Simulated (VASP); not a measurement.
OSZICAR of a VASP run on ZrO2 (fluorite):

OSZICAR:
```
       N       E                     dE             d eps       ncg     rms          rms(c)
DAV:   1     0.165226509308E+03    0.16523E+03   -0.14882E+04   928   0.156E+03
DAV:   2    -0.616813453767E+02   -0.22691E+03   -0.22137E+03  1200   0.402E+02
DAV:   3    -0.705146727955E+02   -0.88333E+01   -0.88224E+01  1584   0.773E+01
DAV:   4    -0.707560162973E+02   -0.24134E+00   -0.24116E+00  1152   0.936E+00
DAV:   5    -0.707594788182E+02   -0.34625E-02   -0.34625E-02  1344   0.982E-01    0.245E+01
DAV:   6    -0.537300476686E+02    0.17029E+02   -0.20718E+01  1240   0.427E+01    0.877E+00
DAV:   7    -0.551387489718E+02   -0.14087E+01   -0.28930E+00  1048   0.176E+01    0.373E+00
DAV:   8    -0.497880190583E+02    0.53507E+01   -0.17136E+00   928   0.160E+01    0.349E+00
DAV:   9    -0.545583204269E+02   -0.47703E+01   -0.30887E+00   984   0.167E+01    0.282E+00
DAV:  10    -0.543372684010E+02    0.22105E+00   -0.79070E-01   984   0.858E+00    0.123E+00
DAV:  11    -0.543659303960E+02   -0.28662E-01   -0.22709E-02  1360   0.134E+00    0.882E-01
DAV:  12    -0.543773086440E+02   -0.11378E-01   -0.38095E-02  1040   0.214E+00    0.506E-01
DAV:  13    -0.543776946190E+02   -0.38597E-03   -0.99748E-04  1296   0.276E-01    0.503E-01
DAV:  14    -0.543729866311E+02    0.47080E-02   -0.22833E-03  1008   0.407E-01    0.361E-01
DAV:  15    -0.543725489518E+02    0.43768E-03   -0.90031E-03  1048   0.630E-01    0.174E-01
DAV:  16    -0.543725881062E+02   -0.39154E-04   -0.53486E-03  1176   0.527E-01    0.271E-01
DAV:  17    -0.543727920604E+02   -0.20395E-03   -0.30643E-04  1096   0.190E-01    0.246E-01
DAV:  18    -0.543726832231E+02    0.10884E-03   -0.65971E-05  1296   0.749E-02    0.203E-01
DAV:  19    -0.543724465238E+02    0.23670E-03   -0.56371E-04  1208   0.188E-01    0.103E-01
DAV:  20    -0.543723824366E+02    0.64087E-04   -0.16674E-04  1032   0.894E-02    0.546E-02
DAV:  21    -0.543723272426E+02    0.55194E-04   -0.83307E-05  1288   0.608E-02    0.176E-02
DAV:  22    -0.543723314048E+02   -0.41622E-05   -0.83930E-06  1152   0.301E-02    0.108E-02
DAV:  23    -0.543723292912E+02    0.21137E-05   -0.55213E-06  1072   0.217E-02    0.493E-03
DAV:  24    -0.543723288914E+02    0.39980E-06   -0.30267E-07  1024   0.630E-03    0.412E-03
DAV:  25    -0.543723295730E+02   -0.68166E-06   -0.32442E-07   936   0.501E-03    0.162E-03
DAV:  26    -0.543723299700E+02   -0.39702E-06   -0.53149E-08   528   0.241E-03    0.566E-04
DAV:  27    -0.543723301520E+02   -0.18200E-06   -0.25719E-08   512   0.137E-03    0.370E-04
DAV:  28    -0.543723301320E+02    0.20046E-07   -0.14722E-08   480   0.878E-04
   1 F= -.54372330E+02 E0= -.54372330E+02  d E =-.125707E-13
```

Which electronic solver shows in the log?

It is blocked Davidson (ALGO = Normal, or the opening steps of other solvers). The INCAR had ALGO = Normal.

Can the final energy be trusted as converged?

The run converged. It stopped with EDIFF = 1E-7, NELM = 100 (SCAN meta-GGA, plane waves, VASP's PBE PAW potentials (set 64)).

The compound is ZrO2 in the fluorite structure, the high-temperature cubic form, which is unstable at 0 K; the monoclinic form is the stable one. This cell is one point of a volume scan, at 1.03 of the reference volume.
